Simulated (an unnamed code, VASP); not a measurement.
# Cross-check of RbRhS3 between VASP and the unnamed code, part 2 of 2

Wanted: the spread between two codes on one cell, functional and k mesh. The cell is generated by rule, not measured, and may not be a known phase. The cell is taken from a series of runs on this material, whose earlier steps may have relaxed, scaled, displaced or heated it; both programs get it as it stands.

VASP 6.6.1 and the unnamed code.

So far: Starting point; the unnamed code: relaxation of cell and atoms, PBE.

## Step 3: VASP: relaxation of cell and atoms, PBE

Level of this step: VASP Kohn-Sham DFT of a periodic cell, PBE, VASP PAW PBE potentials, recommended, no spin polarisation; plane waves and PAW (Rb_sv, Rh_pv, S); invented cell (VASP).

The same cell, functional, mesh and smearing now go to VASP, with its own data sets.

Lines of VASP's logs that name or quote its potential files are left out.

INCAR reads:

```
ALGO = Normal ; EDIFF = 1E-6
EDIFFG = -0.01 ; ENCUT = 600
GGA = PE ; IBRION = 2
ISIF = 3 ; ISMEAR = -1
LASPH = T ; LCHARG = F
LREAL = F ; LWAVE = F
NELM = 80 ; NSW = 100
PREC = Accurate ; SIGMA = 0.02
```

POSCAR reads:

```
RbRhS3
1.0
    4.9797000000      0.0000000000      0.0000000000
    0.0000000000      4.9797000000      0.0000000000
    0.0000000000      0.0000000000      4.9797000000
Rb Rh S
1 1 3
Direct
    0.0000000000      0.0000000000      0.0000000000
    0.5000000000      0.5000000000      0.5000000000
    0.5000000000      0.5000000000      0.0000000000
    0.5000000000      0.0000000000      0.5000000000
    0.0000000000      0.5000000000      0.5000000000
```

KPOINTS reads:

```
k-points
0
Gamma
  4 4 4
```

Potentials, in the order of the species: Rb_sv, Rh_pv and S (PBE family, release 64).

Run with:

```console
> mpirun -np 1 vasp_std > vasp.out
```

Numbers of over 12 decimals in the logs are rounded to 6 here.

What it wrote:

```text
[banner, memory and clock lines left out]
POSCAR found type information on POSCAR RbRhS
 POSCAR found :  3 types and       5 ions
 LDA part: xc-table for (Slater+PW92), standard interpolation
 POSCAR, INCAR and KPOINTS ok, starting setup
 FFT: planning ... GRIDC
 FFT: planning ... GRID_SOFT
 FFT: planning ... GRID
 WAVECAR not read
 entering main loop
N       E                     dE             d eps       ncg     rms          rms(c)
DAV:   1     0.305601579407E+03    0.30560E+03   -0.23686E+04   572   0.173E+03
DAV:   2    -0.556414814628E+01   -0.31117E+03   -0.30777E+03   635   0.338E+02
DAV:   3    -0.233795085938E+02   -0.17815E+02   -0.17423E+02   646   0.776E+01
DAV:   4    -0.238135259330E+02   -0.43402E+00   -0.43322E+00   656   0.113E+01
DAV:   5    -0.238261864631E+02   -0.12661E-01   -0.12657E-01   687   0.165E+00    0.167E+01
DAV:   6    -0.310917451177E+02   -0.72656E+01   -0.18926E+02   515   0.533E+01    0.348E+01
DAV:   7    -0.219335233467E+02    0.91582E+01   -0.15226E+01   514   0.337E+01    0.105E+01
DAV:   8    -0.209224543219E+02    0.10111E+01   -0.71562E+00   525   0.170E+01    0.441E+00
DAV:   9    -0.209189727305E+02    0.34816E-02   -0.16630E+00   515   0.741E+00    0.214E+00
DAV:  10    -0.208653864705E+02    0.53586E-01   -0.25596E-01   519   0.283E+00    0.471E-01
DAV:  11    -0.208644016174E+02    0.98485E-03   -0.10286E-02   616   0.519E-01    0.227E-01
DAV:  12    -0.208644183760E+02   -0.16759E-04   -0.13042E-03   592   0.180E-01    0.505E-02
DAV:  13    -0.208644136260E+02    0.47500E-05   -0.27524E-04   514   0.913E-02    0.410E-02
DAV:  14    -0.208644137693E+02   -0.14333E-06   -0.26831E-05   528   0.257E-02    0.102E-02
DAV:  15    -0.208644146420E+02   -0.87272E-06   -0.47423E-06   500   0.126E-02
   1 F= -.20864415E+02 E0= -.20858434E+02  d E =-.208644E+02
       N       E                     dE             d eps       ncg     rms          rms(c)
DAV:   1    -0.311296486847E+02   -0.10265E+02   -0.14730E+02   526   0.995E+01    0.243E+01
DAV:   2    -0.313878093813E+02   -0.25816E+00   -0.22859E+02   510   0.723E+01    0.274E+01
DAV:   3    -0.215236286721E+02    0.98642E+01   -0.23075E+01   510   0.453E+01    0.742E+00
DAV:   4    -0.212460088909E+02    0.27762E+00   -0.53293E+00   517   0.115E+01    0.469E+00
DAV:   5    -0.211841847744E+02    0.61824E-01   -0.21239E+00   579   0.978E+00    0.343E+00
DAV:   6    -0.210850206061E+02    0.99164E-01   -0.70672E-01   549   0.528E+00    0.187E+00
DAV:   7    -0.210811048706E+02    0.39157E-02   -0.16923E-01   642   0.274E+00    0.854E-01
DAV:   8    -0.210750481813E+02    0.60567E-02   -0.25211E-02   526   0.935E-01    0.221E-01
DAV:   9    -0.210751047980E+02   -0.56617E-04   -0.20380E-03   586   0.235E-01    0.681E-02
DAV:  10    -0.210751132610E+02   -0.84630E-05   -0.75002E-05   621   0.488E-02    0.396E-02
DAV:  11    -0.210751166208E+02   -0.33597E-05   -0.90391E-06   671   0.201E-02    0.119E-02
DAV:  12    -0.210751155345E+02    0.10862E-05   -0.69048E-07   269   0.503E-03    0.313E-03
DAV:  13    -0.210751152786E+02    0.25588E-06   -0.14798E-07   264   0.260E-03
   2 F= -.21075115E+02 E0= -.21069092E+02  d E =-.210701E+00
       N       E                     dE             d eps       ncg     rms          rms(c)
DAV:   1    -0.213102272177E+02   -0.23511E+00   -0.31236E+00   522   0.147E+01    0.408E+00
DAV:   2    -0.220128118875E+02   -0.70258E+00   -0.83127E+00   514   0.174E+01    0.903E+00
DAV:   3    -0.210876509066E+02    0.92516E+00   -0.63166E+00   511   0.106E+01    0.961E-01
DAV:   4    -0.210830226137E+02    0.46283E-02   -0.86954E-02   511   0.168E+00    0.432E-01
DAV:   5    -0.210821538021E+02    0.86881E-03   -0.65054E-03   652   0.479E-01    0.274E-01
DAV:   6    -0.210820677462E+02    0.86056E-04   -0.69212E-04   640   0.188E-01    0.923E-02
DAV:   7    -0.210820669379E+02    0.80838E-06   -0.11561E-04   660   0.541E-02    0.382E-02
DAV:   8    -0.210820637228E+02    0.32151E-05   -0.17157E-05   525   0.250E-02    0.130E-02
DAV:   9    -0.210820633411E+02    0.38164E-06   -0.96945E-07   270   0.664E-03
   3 F= -.21082063E+02 E0= -.21076080E+02  d E =-.217649E+00
[... lines that VASP prints between these steps are left out, but for these:]
 reached required accuracy - stopping structural energy minimisation
```

Parts of OUTCAR (step 3):

```text
 ion  position               nearest neighbor table
   1  0.000  0.000  0.000-   3 3.52   4 3.52   5 3.52   4 3.52   5 3.52   3 3.52   5 3.52   5 3.52
                             3 3.52   4 3.52   4 3.52   3 3.52   2 4.31   2 4.31   2 4.31   2 4.31
   2  0.500  0.500  0.500-   3 2.49   4 2.49   5 2.49   3 2.49   4 2.49   5 2.49   1 4.31   1 4.31
                             1 4.31   1 4.31   1 4.31   1 4.31   1 4.31   1 4.31
   3  0.500  0.500  0.000-   2 2.49   2 2.49   1 3.52   1 3.52   1 3.52   1 3.52
   4  0.500  0.000  0.500-   2 2.49   2 2.49   1 3.52   1 3.52   1 3.52   1 3.52
   5  0.000  0.500  0.500-   2 2.49   2 2.49   1 3.52   1 3.52   1 3.52   1 3.52

----------------------------------------------------------------------------------------

  volume of cell :     123.4837

  direct lattice vectors                    reciprocal lattice vectors
     4.979700000  0.000000000  0.000000000     0.200815310  0.000000000  0.000000000
     0.000000000  4.979700000  0.000000000     0.000000000  0.200815310  0.000000000
     0.000000000  0.000000000  4.979700000     0.000000000  0.000000000  0.200815310

 Following reciprocal coordinates:
            Coordinates               Weight
  0.000000  0.000000  0.000000      1.000000
  0.250000  0.000000  0.000000      6.000000
  0.500000  0.000000  0.000000      3.000000
  0.250000  0.250000  0.000000     12.000000
  0.500000  0.250000  0.000000     12.000000
  0.500000  0.500000  0.000000      3.000000
  0.250000  0.250000  0.250000      8.000000
  0.500000  0.250000  0.250000     12.000000
  0.500000  0.500000  0.250000      6.000000
  0.500000  0.500000  0.500000      1.000000
   k-points           NKPTS =     10   k-points in BZ     NKDIM =     10   number of bands    NBANDS=     25
   number of dos      NEDOS =    301   number of ions     NIONS =      5
[...]
23       3.4222      0.52204
     24       4.0615      0.00000
     25       8.5899      0.00000

 k-point     3 :       0.5000    0.0000    0.0000
  band No.  band energies     occupation
      1     -43.1882      2.00000
      2     -43.1873      2.00000
      3     -43.1873      2.00000
      4     -21.8198      2.00000
      5      -9.3528      2.00000
      6      -8.3654      2.00000
      7      -8.1983      2.00000
      8      -5.9909      2.00000
      9      -5.9909      2.00000
     10      -5.7868      2.00000
     11      -1.7669      2.00000
     12       0.1607      2.00000
     13       0.1607      2.00000
     14       0.1864      2.00000
     15       0.1864      2.00000
     16       1.0718      2.00000
     17       1.3616      2.00000
     18       1.9470      2.00000
     19       2.1940      2.00000
     20       2.8822      2.00000
     21       2.8822      2.00000
     22       3.6594      0.00000
     23       3.6594      0.00000
     24       4.4842      0.00000
     25      10.3706      0.00000

 k-point     4 :       0.2500    0.2500    0.0000
  band No.  band energies     occupation
      1     -43.1877      2.00000
      2     -43.1877      2.00000
      3     -43.1873      2.00000
      4     -21.8199      2.00000
      5      -9.3176      2.00000
      6      -8.3486      2.00000
      7      -8.2386      2.00000
      8      -5.9911      2.00000
      9      -5.9450      2.00000
     10      -5.8926      2.00000
     11      -1.1293      2.00000
     12      -0.9301      2.00000
     13      -0.0836      2.00000
     14      -0.0072      2.00000
     15       0.4391      2.00000
     16       0.9672      2.00000
     17       1.8736      2.00000
     18       2.1001      2.00000
     19       2.8444      2.00000
     20       2.8839      2.00000
     21       3.1230      2.00000
     22       3.1364      2.00000
     23       3.4098      0.79341
     24       5.4042      0.00000
     25       9.2118      0.00000

 k-point     5 :       0.5000    0.2500    0.0000
  band No.  band energies     occupation
      1     -43.1882      2.00000
      2     -43.1877      2.00000
      3     -43.1873      2.00000
      4     -21.8177      2.00000
      5      -9.1226      2.00000
      6      -8.4110      2.00000
      7      -8.2510      2.00000
      8      -5.9731      2.00000
      9      -5.9340      2.00000
     10      -5.8427      2.00000
     11      -1.8058      2.00000
     12      -0.9463      2.00000
     13      -0.5824      2.00000
     14       0.1017      2.00000
     15       0.1184      2.00000
     16       0.9381      2.00000
     17       1.8007      2.00000
     18       2.0441      2.00000
     19       2.6930      2.00000
     20       3.1187      2.00000
     21       3.2166      1.99981
     22       3.5602      0.00071
     23       3.5824      0.00023
     24       6.1468      0.00000
     25      10.8673      0.00000

------------------------ aborting loop because EDIFF is reached ----------------------------------------

  FORCE on cell =-STRESS in cart. coord.  units (eV):
  Direction    XX          YY          ZZ          XY          YZ          ZX
  --------------------------------------------------------------------------------------
  augment    53.50985    53.50985    53.50985    -0.00000     0.00000     0.00000
  -------------------------------------------------------------------------------------
  Total       -0.0003620     -0.0003620     -0.0003620      0.0000000      0.0000000      0.0000000
  in kB       -0.0052044     -0.0052044     -0.0052044      0.0000000      0.0000000      0.0000000
  external PRESSURE =      -0.0052044 kB  Pullay stress =       0.0000000 kB

 VOLUME and BASIS-vectors are now :
 -----------------------------------------------------------------------------
  energy-cutoff  :      600.00
  volume of cell :      111.45
      direct lattice vectors                 reciprocal lattice vectors
     4.812363330 -0.000000000  0.000000000     0.207798109 -0.000000000  0.000000000
     0.000000000  4.812363330 -0.000000000     0.000000000  0.207798109  0.000000000
    -0.000000000 -0.000000000  4.812363330    -0.000000000  0.000000000  0.207798109

 POSITION                                       TOTAL-FORCE (eV/Angst)
 -----------------------------------------------------------------------------------
      0.00000      0.00000      0.00000        -0.000000     -0.000000      0.000000
      2.40618      2.40618      2.40618         0.000000      0.000000      0.000000
      2.40618      2.40618      0.00000        -0.000000     -0.000000      0.000000
      2.40618     -0.00000      2.40618        -0.000000     -0.000000      0.000000
     -0.00000      2.40618      2.40618        -0.000000     -0.000000      0.000000
 -----------------------------------------------------------------------------------
    total drift:                               -0.000000      0.000000     -0.000000

  FREE ENERGIE OF THE ION-ELECTRON SYSTEM (eV)
  ---------------------------------------------------
  free  energy   TOTEN  =       -21.0820633411 eV

  energy  without entropy=      -21.0700971576  energy(sigma->0) =      -21.07608025

 reached required accuracy - stopping structural energy minimisation

[... 5 further parts left out ...]
```

CONTCAR:

```
RbRhS3
   1.00000000000000
     4.8123633297277957   -0.0000000000000000    0.0000000000000000
     0.0000000000000000    4.8123633297277957   -0.0000000000000000
    -0.0000000000000000   -0.0000000000000000    4.8123633297277957
  Rb              Rh              S
     1     1     3
Direct
     0.0000000000000000    0.0000000000000000    0.0000000000000000
     0.5000000000000000    0.5000000000000000    0.5000000000000000
     0.5000000000000000    0.5000000000000000    0.0000000000000000
     0.5000000000000000    0.0000000000000000    0.5000000000000000
     0.0000000000000000    0.5000000000000000    0.5000000000000000
```

This run has no spin polarisation, so a moment on Rh, if there is one, isn't seen.

## Step 4: Side by side

Known differences besides the potentials themselves: the data sets hold 44 valence electrons in the unnamed code (on its default PAW (the set named soft_2) files) and 42 in VASP; the cutoff is 420 eV in the unnamed code and 600 eV in VASP; the unnamed code adds a Pulay correction to the stress that steers its cell, VASP none. Total energies have different zeros and are not compared.

The two programs side by side:

```csv
quantity,unnamed code,VASP,difference
volume (Å³),111.51,111.45,+0.05 %
"edge a after relaxation, in the typed setting (Å)",4.813,4.812,+0.02 %
```

## Step 5: What came out

| Property | Result |
| --- | --- |
| difference in volume (relaxation of cell and atoms, PBE) | 0.054 % |

In words: The difference in volume is 0.054 % (relaxation of cell and atoms, PBE), within the 1.2 % picked in this series as the mark of a large difference, as far as the stopping tolerances let one tell. The data sets hold unlike numbers of valence electrons (44 in the unnamed code and 42 in VASP), so part of the differences may come from the potentials. Such differences can come from data sets, numerical settings and the points named under the comparisons, not from the functional's error against experiment.

[Lines on the potential files, build, host, timing and source positions are cut from VASP's logs without a mark.]

[Logs are printed without paths, hosts, clocks, repeated set-up lines and the standing remarks that a program may print on its own settings, such as how far it seeks lower states.]

[Hosts, paths, dates, database ids (printed as entryN), source tags and the programs' standing remarks are cut or masked in the printed files.]

[VASP runs that did not converge can be left out without a line of their own.]
